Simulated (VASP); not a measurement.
# Ti7Cu5Ni4Ag4 in VASP: notebook

The runs below take Ti7Cu5Ni4Ag4 through single point, with PBE.

Everything below comes from runs of VASP 6.6.1. Logs are shortened: lines on timing, memory, paths and dates and some standing lists are left out, and cuts for length are marked.

## Step 1: The cell of the first run

The cell holds a disordered packing, 20 atoms: a = 6.916 Å, b = 6.265 Å, c = 6.751 Å, α = 91.36°, β = 89.24°, γ = 90.86°.

## Step 2: Single point, PBE

File INCAR:

```
SYSTEM = Ti7Cu5Ni4Ag4
PREC = Accurate
ENCUT = 520
EDIFF = 1E-7
ISMEAR = 0
SIGMA = 0.1
LREAL = Auto
LASPH = .TRUE.
NELM = 80
ALGO = Normal
ISIF = 2
LWAVE = .FALSE.
LCHARG = .FALSE.
GGA = PE
NBANDS = 128
ISYM = 0
```

File KPOINTS:

```
Automatic mesh
0
Gamma
  2 2 2
  0.5 0.5 0.5
```

File POSCAR:

```
Ti7Cu5Ni4Ag4
1.0
    6.9158040604     -0.0561431818      0.0444226468
   -0.0422203854      6.2648283105     -0.0700007471
    0.0458685654     -0.0847343937      6.7506134893
Ti Cu Ni Ag
7 5 4 4
Direct
    0.6712753345      0.1561808977     -0.0102576076
    0.9551520572      0.8764854943      0.8823225366
    0.3186905666      0.8933599426      0.1282181009
    0.0210985975      0.6037818626      0.2248489986
    0.2348161079      0.6586328836      0.7598268297
    0.2794365124      0.1153806129      0.7862940662
    0.8416267570      0.1755494717      0.5885100607
    0.5909284878      0.8622735985      0.6926917337
    0.6789465782      0.4183409996      0.3239696513
    0.4641734414      0.1011902423      0.4345027136
    0.5444079485      0.4125090063      0.6702911704
    0.0084019960      0.1517665994      0.1886049492
    0.9848926117      0.3624382928      0.8781452399
    0.4072642747      0.6816105604      0.4130007456
    0.8834476803      0.6069805476      0.5969374008
    0.1114752844      0.9173746580      0.4884597295
    0.6544690558      0.6163235843      0.9821354420
    0.7401871789      0.8708851532      0.3064834347
    0.3379144884      0.3854189357      0.1007564036
    0.1856790510      0.3496863443      0.4828094933
```

Potentials or basis: VASP PAW PBE potentials, release 64 (Ti_sv, Cu, Ni, Ag).

Run with:

```sh
$ cat potpaw_PBE.64/Ti_sv/POTCAR potpaw_PBE.64/Cu/POTCAR potpaw_PBE.64/Ni/POTCAR potpaw_PBE.64/Ag/POTCAR > POTCAR
$ mpirun -np 1 vasp_std > vasp.out
```

OUTCAR:

```text
SYSTEM = Ti7Cu5Ni4Ag4
   PREC = Accurate
   ENCUT = 520
   EDIFF = 1E-7
   ISMEAR = 0
   LREAL = Auto
   LASPH = .TRUE.
   NELM = 80
   ISIF = 2
   GGA = PE
   ISYM = 0

 ion  position               nearest neighbor table
   1  0.671  0.156  0.990-  13 2.62  12 2.71   2 2.73   8 2.75   9 2.76  19 2.82  18 2.87  17 2.89

   2  0.955  0.876  0.882-   5 2.50  15 2.58  12 2.69  17 2.71   1 2.73   6 2.76   8 2.84  16 2.87
                             7 2.89  18 3.21
   3  0.319  0.893  0.128-  14 2.45  10 2.62  12 2.73   6 2.74   4 2.80  16 2.81   5 2.92  17 3.06
                            19 3.09  18 3.17  19 3.19
   4  0.021  0.604  0.225-  18 2.63  20 2.66  15 2.67  16 2.69   9 2.70  19 2.71  13 2.77   3 2.80
                            12 2.84  14 3.00  17 3.04
   5  0.235  0.659  0.760-   2 2.50  14 2.62  16 2.63  13 2.65  20 2.68  15 2.69  11 2.71   8 2.79
                             6 2.88   3 2.92  19 3.00
   6  0.279  0.115  0.786-  16 2.61  13 2.64  20 2.64  10 2.68  19 2.71  11 2.71   3 2.74   8 2.75
                             2 2.76   5 2.88
   7  0.842  0.176  0.589-  13 2.47  16 2.56  11 2.60   9 2.65  20 2.70   8 2.70  15 2.71  18 2.75
                            10 2.85   2 2.89
   8  0.591  0.862  0.693-  10 2.50  14 2.53  17 2.56  15 2.66   7 2.70   1 2.75   6 2.75  18 2.79
                             5 2.79   2 2.84
   9  0.679  0.418  0.324-  11 2.51  14 2.57  10 2.58  15 2.59   7 2.65  17 2.65   4 2.70   1 2.76
                            19 2.82  18 2.87
  10  0.464  0.101  0.435-   8 2.50  20 2.51  18 2.54  11 2.55   9 2.58   3 2.62  14 2.65   6 2.68
                            16 2.71   7 2.85  19 3.05
  11  0.544  0.413  0.670-   9 2.51  10 2.55  17 2.56   7 2.60  14 2.64  15 2.67   5 2.71   6 2.71
                            20 2.82
  12  0.008  0.152  0.189-  13 2.51  20 2.62  16 2.64  18 2.66   2 2.69   1 2.71   3 2.73  19 2.76
                             4 2.84
  13  0.985  0.362  0.878-   7 2.47  12 2.51  15 2.58   1 2.62   6 2.64   5 2.65   4 2.77  17 2.87
                            19 2.88  20 2.99
  14  0.407  0.682  0.413-   3 2.45   8 2.53   9 2.57  16 2.58  20 2.61   5 2.62  11 2.64  10 2.65
                            18 2.67  19 2.82   4 3.00
  15  0.883  0.607  0.597-  13 2.58   2 2.58   9 2.59  16 2.60   8 2.66  11 2.67   4 2.67   5 2.69
                             7 2.71  20 2.75  18 2.80  17 3.03
  16  0.111  0.917  0.488-   7 2.56  14 2.58  15 2.60   6 2.61   5 2.63  12 2.64   4 2.69  10 2.71
                            20 2.75   3 2.81  18 2.87   2 2.87
  17  0.654  0.616  0.982-  11 2.56   8 2.56   9 2.65   2 2.71  19 2.73  18 2.74  13 2.87   1 2.89
                            15 3.03   4 3.04   3 3.06
  18  0.740  0.871  0.306-  10 2.54   4 2.63  12 2.66  14 2.67  17 2.74   7 2.75   8 2.79  15 2.80
                             9 2.87   1 2.87  16 2.87   3 3.17   2 3.21
  19  0.338  0.385  0.101-   4 2.71   6 2.71  17 2.73  12 2.76  20 2.79  14 2.82   1 2.82   9 2.82
                            13 2.88   5 3.00  10 3.05   3 3.09   3 3.19
  20  0.186  0.350  0.483-  10 2.51  14 2.61  12 2.62   6 2.64   4 2.66   5 2.68   7 2.70  15 2.75
                            16 2.75  19 2.79  11 2.82  13 2.99

IMPORTANT INFORMATION: All symmetrisations will be switched off!
[... 128 lines left out ...]
   IALGO  =     38    algorithm
   IMIX   =      4    mixing-type and parameters
     AMIX     =   0.40;   BMIX     =  1.00
     AMIX_MAG =   1.60;   BMIX_MAG =  1.00
  volume/ion in A,a.u.               =      14.62        98.66
  Fermi-wavevector in a.u.,A,eV,Ry     =   1.495704  2.826472 30.438028  2.237132
  Thomas-Fermi vector in A             =   2.607815
   LORBIT       =      0    0 simple, 1 ext, 2 COOP (PROOUT), +10 PAW based schemes
   GGA     = PE    functional components
   LHFCALC =     F    Hartree Fock is set to
   AEXX    =    0.0000 exact exchange contribution
   IVDW    =     0    specifies the selected vdW correction
   LEPSILON=     F    determine dielectric tensor
   LRPA    =     F    only Hartree local field effects (RPA)
 non-spin polarized calculation
 Gauss-broadening in eV      SIGMA  =   0.10
  energy-cutoff  :      520.00
  volume of cell :      292.41
 maximum number of plane-waves:      7884
 NGX is ok and might be reduce to    54
   NGX = 25   NGY = 23   NGZ = 25

 number of electron     222.9999988 magnetization

 Free energy of the ion-electron system (eV)
  ---------------------------------------------------
  ext. energy  EPLUGINS =         0.00000000
  ---------------------------------------------------
  free energy    TOTEN  =      -106.47160807 eV

  energy without entropy =     -106.36182598  energy(sigma->0) =     -106.41671703

 E-fermi :   8.4646     XC(G=0): -12.1826

 val. band max:        8.4458362606   @ k =  -0.2500  -0.2500   0.2500
 cond. band min:       8.4821608827   @ k =   0.2500   0.2500   0.2500
 fundamental gap:      0.0363246221
 Fermi energy:         8.4646486786

 k-point     1 :       0.2500    0.2500    0.2500
  band No.  band energies     occupation
      1     -48.8475      2.00000
      2     -48.7031      2.00000
      3     -48.6775      2.00000
      4     -48.5565      2.00000
      5     -48.5073      2.00000
      6     -48.4903      2.00000
[... 493 lines left out ...]
    122       9.4907      0.00000
    123       9.6723      0.00000
 [bands above 123 left out]

------------------------ aborting loop because EDIFF is reached ----------------------------------------

  FORCE on cell =-STRESS in cart. coord.  units (eV):
  Direction    XX          YY          ZZ          XY          YZ          ZX
  --------------------------------------------------------------------------------------
  -------------------------------------------------------------------------------------
  Total        0.1444800      0.1519638      0.2507891     -0.0710977     -0.0586398      0.0013889
  in kB        0.7916374      0.8326430      1.3741283     -0.3895598     -0.3213002      0.0076100
  external PRESSURE =       0.9994696 kB  Pullay stress =       0.0000000 kB

 VOLUME and BASIS-vectors are now :
 -----------------------------------------------------------------------------
  energy-cutoff  :      520.00
  volume of cell :      292.41
      direct lattice vectors                 reciprocal lattice vectors
     6.915804060 -0.056143182  0.044422647     0.144610404  0.000963725 -0.000970491
    -0.042220385  6.264828311 -0.070000747     0.001283256  0.159652236  0.001995252
     0.045868565 -0.084734394  6.750613489    -0.000938307  0.001649178  0.148161761

 POSITION                                       TOTAL-FORCE (eV/Angst)
 -----------------------------------------------------------------------------------
      4.68121      0.85689      6.70026         0.002884     -0.021374      0.006098
      6.60911      5.36264      5.93729        -0.006813      0.001075      0.003318
      2.17216      5.56799      0.81717        -0.006835      0.000679     -0.020570
      0.13074      3.76235      1.47654         0.022618      0.036958     -0.018100
      1.63099      4.04866      5.09362         0.000296      0.016599      0.032441
      1.96372      0.64053      5.31230        -0.020466     -0.034223      0.007338
[... 12 lines left out ...]
      2.32530      2.38707      0.66820         0.000122      0.013097      0.013809
      1.29150      2.13939      3.24303         0.004943     -0.005732     -0.006420
 -----------------------------------------------------------------------------------
    total drift:                               -0.015171      0.011786     -0.013734

  FREE ENERGIE OF THE ION-ELECTRON SYSTEM (eV)
  ---------------------------------------------------
  free  energy   TOTEN  =      -106.4716080715 eV

  energy  without entropy=     -106.3618259833  energy(sigma->0) =     -106.41671703
```

Wall time 7.4 min (1 thread of Intel Xeon 6975P-C (Granite Rapids), shared host); peak memory 0.39 GiB.

What came out:

```
Free energy            : -106.4716 eV
Pressure               : 0.1 GPa
Largest force          : 0.047 eV/Å
Band gap on the k mesh : zero (an odd number of electrons rules out a gap without spin polarisation)
```

Forces in eV/Å, atoms in the order of the input:
```
Ti   0.003 -0.021  0.006
Ti  -0.007  0.001  0.003
Ti  -0.007  0.001 -0.021
Ti   0.023  0.037 -0.018
Ti   0.000  0.017  0.032
Ti  -0.020 -0.034  0.007
Ti   0.030  0.002  0.013
Cu  -0.002  0.004  0.004
Cu   0.006  0.007 -0.016
Cu  -0.002  0.001 -0.018
Cu  -0.007  0.001  0.017
Cu   0.000 -0.002  0.016
Ni   0.003  0.011 -0.003
Ni  -0.010 -0.011 -0.024
Ni   0.001 -0.002 -0.012
Ni  -0.009  0.000 -0.007
Ag   0.006 -0.001  0.009
Ag  -0.011 -0.019  0.003
Ag   0.000  0.013  0.014
Ag   0.005 -0.006 -0.006
```

Caveat: the k points lie up to 0.50 Å⁻¹ apart, too coarse for converged energies and pressures of a metal.

## Step 3: Single point, PBE

This run uses another cell than the first one, of 14.52 Å³/atom.

File INCAR:

```
SYSTEM = Ti7Cu5Ni4Ag4
ALGO = Normal
EDIFF = 1E-6
ENCUT = 400
GGA = PE
GGA_COMPAT = .FALSE.
ISIF = 2
ISMEAR = -1
ISYM = -1
LASPH = .TRUE.
LCHARG = .FALSE.
LREAL = Auto
LWAVE = .FALSE.
NBANDS = 128
NELM = 120
PREC = Accurate
SIGMA = 0.0801
```

File KPOINTS:

```
explicit points
1
Reciprocal
  0.25000000   0.25000000   0.25000000 1
```

File POSCAR:

```
Ti7Cu5Ni4Ag4
1.0
    6.7185500000      0.1110650000      0.1315620000
    0.1110650000      6.6664200000      0.2049450000
    0.1315620000      0.2049450000      6.4951710000
Ti Cu Ni Ag
7 5 4 4
Direct
    0.6629777654      0.2077746262      0.0203344836
    0.8922714272      0.8734591517      0.9180771223
    0.3547082392      0.9177628168      0.1056280080
    0.0182613359      0.6144380145      0.2920048607
    0.1723022608      0.6913583833      0.7645363188
    0.1852839442      0.1054750833      0.8735574603
    0.7960381435      0.1795813661      0.5683535240
    0.5661067040      0.9588593901      0.7266922506
    0.6771169770      0.4737943206      0.2691945076
    0.4719508982      0.1377195931      0.3991613545
    0.4981085143      0.3933704558      0.6011413001
    0.0220009757      0.1833282253      0.2023836331
    0.9654938005      0.4065406607      0.9029673320
    0.4338174587      0.7285763880      0.4696521492
    0.8463597791      0.6003303102      0.5969263195
    0.1216592376      0.8910637806      0.4686940807
    0.6147064787      0.6083989808      0.9048354011
    0.7327066889      0.9025446373      0.2805548356
    0.3157867920      0.4142078245      0.1233004698
    0.1671922863      0.3244220295      0.5320026487
```

Potentials or basis: VASP PAW PBE potentials, release 64 (Ti_sv, Cu, Ni, Ag).

Run with:

```sh
$ cat potpaw_PBE.64/Ti_sv/POTCAR potpaw_PBE.64/Cu/POTCAR potpaw_PBE.64/Ni/POTCAR potpaw_PBE.64/Ag/POTCAR > POTCAR
$ mpirun -np 1 vasp_std > vasp.out
```

OUTCAR:

```text
SYSTEM = Ti7Cu5Ni4Ag4
   EDIFF = 1E-6
   ENCUT = 400
   GGA = PE
   ISIF = 2
   ISMEAR = -1
   ISYM = -1
   LASPH = .TRUE.
   LREAL = Auto
   NELM = 120
   PREC = Accurate

 ion  position               nearest neighbor table
   1  0.663  0.208  0.020-   9 2.48  13 2.53  18 2.61   8 2.72  12 2.73  17 2.74  19 2.75  10 2.75
                             2 2.77   3 2.90
   2  0.892  0.873  0.918-   5 2.42   6 2.54  18 2.56   8 2.59  17 2.62   1 2.77  15 2.89
   3  0.355  0.918  0.106-   6 2.22  10 2.64  14 2.68  16 2.78   8 2.80  18 2.82   1 2.90  17 2.99

   4  0.018  0.614  0.292-  15 2.25  16 2.37   9 2.52  20 2.61  19 2.61  18 2.67  13 3.00
   5  0.172  0.691  0.765-  16 2.30   2 2.42  13 2.49  14 2.55  15 2.59   6 2.90  20 2.96  19 3.05
                            17 3.17
   6  0.185  0.105  0.874-   3 2.22  12 2.44  13 2.47   2 2.54  20 2.58  19 2.88   5 2.90
   7  0.796  0.180  0.568-   8 2.33  11 2.43  10 2.51  20 2.70  18 2.76  12 2.77   9 2.80  15 2.86
                            16 2.94
   8  0.566  0.959  0.727-   7 2.33  10 2.47  14 2.54  17 2.56   2 2.59   1 2.72   3 2.80  18 3.11
[... 8 lines left out ...]
  13  0.965  0.407  0.903-  12 2.41  15 2.45   6 2.47   5 2.49   1 2.53  17 2.68  20 2.79  19 2.81
                             4 3.00
  14  0.434  0.729  0.470-  16 2.33  11 2.38   8 2.54   5 2.55  18 2.58   3 2.68   9 2.68  10 2.76
                            15 3.01  17 3.17  20 3.28  19 3.31
  15  0.846  0.600  0.597-   4 2.25  13 2.45  17 2.49   5 2.59   9 2.65  11 2.76  16 2.79  20 2.82
                             7 2.86   2 2.89  18 2.89  14 3.01
  16  0.122  0.891  0.469-   5 2.30  14 2.33   4 2.37  12 2.61   3 2.78  15 2.79  10 2.92  18 2.93
                             7 2.94  20 2.97
  17  0.615  0.608  0.905-  15 2.49   9 2.53   8 2.56   2 2.62  11 2.67  13 2.68  19 2.73   1 2.74
                             3 2.99   5 3.17  14 3.17  18 3.36
  18  0.733  0.903  0.281-  10 2.45   2 2.56  14 2.58   1 2.61   4 2.67  12 2.76   7 2.76   3 2.82
                            15 2.89   9 2.90  16 2.93   8 3.11  17 3.36
  19  0.316  0.414  0.123-  12 2.56   4 2.61   9 2.69  10 2.71  17 2.73   1 2.75  13 2.81  20 2.84
                             6 2.88   5 3.05  14 3.31
  20  0.167  0.324  0.532-  11 2.35  10 2.51   6 2.58   4 2.61  12 2.63   7 2.70  13 2.79  15 2.82
                            19 2.84   5 2.96  16 2.97  14 3.28

IMPORTANT INFORMATION: All symmetrisations will be switched off!
[... 121 lines left out ...]
 non-spin polarized calculation
  energy-cutoff  :      400.00
  volume of cell :      290.44
 maximum number of plane-waves:      5271
 NGX is ok and might be reduce to    48
   NGX = 21   NGY = 21   NGZ = 21

 number of electron     223.0000025 magnetization

 Free energy of the ion-electron system (eV)
  ---------------------------------------------------
  ext. energy  EPLUGINS =         0.00000000
  ---------------------------------------------------
  free energy    TOTEN  =      -102.60857073 eV

  energy without entropy =     -102.26631697  energy(sigma->0) =     -102.43744385

 E-fermi :   8.5689     XC(G=0): -12.1697

 val. band max:        8.4000179748   @ k =   0.2500   0.2500   0.2500
 cond. band min:       8.6158129003   @ k =   0.2500   0.2500   0.2500
 fundamental gap:      0.2157949255
 Fermi energy:         8.5688690967

 k-point     1 :       0.2500    0.2500    0.2500
  band No.  band energies     occupation
      1     -48.8265      2.00000
      2     -48.7436      2.00000
      3     -48.5440      2.00000
      4     -48.2360      2.00000
      5     -48.1986      2.00000
      6     -48.0333      2.00000
[... 115 lines left out ...]
    122       9.6418      0.00000
    123       9.6760      0.00000
 [bands above 123 left out]

------------------------ aborting loop because EDIFF is reached ----------------------------------------

  FORCE on cell =-STRESS in cart. coord.  units (eV):
  Direction    XX          YY          ZZ          XY          YZ          ZX
  --------------------------------------------------------------------------------------
  -------------------------------------------------------------------------------------
  Total       15.7003985     10.9491863     11.3678770     -1.9653310     -2.2520603     -2.4478064
  in kB       86.6098380     60.4002030     62.7098723    -10.8415722    -12.4232884    -13.5031043
  external PRESSURE =      69.9066378 kB  Pullay stress =       0.0000000 kB

 VOLUME and BASIS-vectors are now :
 -----------------------------------------------------------------------------
  energy-cutoff  :      400.00
  volume of cell :      290.44
      direct lattice vectors                 reciprocal lattice vectors
     6.718550000  0.111065000  0.131562000     0.148938762 -0.002390948 -0.002941365
     0.111065000  6.666420000  0.204945000    -0.002390948  0.150189586 -0.004690569
     0.131562000  0.204945000  6.495171000    -0.002941365 -0.004690569  0.154168117

 POSITION                                       TOTAL-FORCE (eV/Angst)
 -----------------------------------------------------------------------------------
      4.48000      1.46291      0.26188         0.172629     -0.131486     -1.519335
      6.21257      6.11010      6.25947         0.060831     -0.205651     -0.414223
      2.49895      6.17924      0.92083        -0.148178     -1.593599      1.252212
      0.22935      4.15798      2.02495         0.749084      0.450158     -1.047147
      1.33499      4.78471      5.13015         1.524638     -1.087010      0.066656
      1.37148      0.90275      5.71990         1.447408      0.935701     -1.393308
[... 12 lines left out ...]
      2.18385      2.82163      0.92729         0.090225     -0.027600     -0.456339
      1.22931      2.29033      3.54393        -1.373033      0.111554     -0.046861
 -----------------------------------------------------------------------------------
    total drift:                               -0.004835      0.005854      0.001164

  FREE ENERGIE OF THE ION-ELECTRON SYSTEM (eV)
  ---------------------------------------------------
  free  energy   TOTEN  =      -102.6085707291 eV

  energy  without entropy=     -102.2663169670  energy(sigma->0) =     -102.43744385
```

OSZICAR:

```text
N       E                     dE             d eps       ncg     rms          rms(c)
DAV:   1     0.268037509592E+04    0.26804E+04   -0.85046E+04   256   0.202E+03
DAV:   2     0.350024006010E+03   -0.23304E+04   -0.22633E+04   256   0.610E+02
DAV:   3    -0.404709830972E+02   -0.39049E+03   -0.36637E+03   272   0.245E+02
[... 19 lines left out ...]
DAV:  23    -0.102608579924E+03    0.23930E-06   -0.20691E-04   472   0.134E-01    0.371E-02
DAV:  24    -0.102608573091E+03    0.68323E-05   -0.75642E-05   408   0.125E-01    0.171E-02
DAV:  25    -0.102608572284E+03    0.80741E-06   -0.19261E-05   368   0.499E-02    0.131E-02
DAV:  26    -0.102608571041E+03    0.12429E-05   -0.41992E-06   224   0.378E-02    0.898E-03
DAV:  27    -0.102608570729E+03    0.31185E-06   -0.31385E-06   176   0.133E-02
   1 F= -.10260857E+03 E0= -.10243744E+03  d E =-.342254E+00
```

stdout:

```text
POSCAR found type information on POSCAR TiCuNiAg
 POSCAR found :  4 types and      20 ions
 scaLAPACK will be used
 LDA part: xc-table for (Slater+PW92), standard interpolation
 POSCAR, INCAR and KPOINTS ok, starting setup
 FFT: planning ... GRIDC
 FFT: planning ... GRID_SOFT
 FFT: planning ... GRID
 WAVECAR not read
 entering main loop
```

Run time: 3.5 min. Hardware: 1 thread of Intel Xeon 6975P-C (Granite Rapids), shared host; peak memory 0.31 GiB.

Results:

| Property | Result |
| --- | --- |
| Free energy | -102.6086 eV |
| Pressure | 7.0 GPa |
| Largest force | 2.808 eV/Å |
| Band gap on the k mesh | zero (an odd number of electrons rules out a gap without spin polarisation) |

Forces in eV/Å, atoms in the order of the input:
```
Ti   0.173 -0.131 -1.519
Ti   0.061 -0.206 -0.414
Ti  -0.148 -1.594  1.252
Ti   0.749  0.450 -1.047
Ti   1.525 -1.087  0.067
Ti   1.447  0.936 -1.393
Ti   1.905  0.628  0.236
Cu  -1.474 -0.463  0.204
Cu   0.087  0.429  0.846
Cu  -1.128 -0.835 -0.737
Cu   1.289  1.493  1.999
Cu  -0.585 -0.614  0.723
Ni  -0.154  0.158  0.027
Ni   0.034 -0.263 -0.086
Ni  -0.370  0.338 -0.347
Ni  -1.401  1.460 -0.412
Ag  -1.241  0.095 -0.041
Ag   0.515 -0.876  1.146
Ag   0.090 -0.028 -0.456
Ag  -1.373  0.112 -0.047
```

Caveat: the atoms stand as in a frame of molecular dynamics. Spin polarisation is off, so any magnetic state and its effect on volume and gap are missing.

[end of part 1 of 2]

The gap in the log of VASP goes by the Fermi energy; the results here count the filled bands.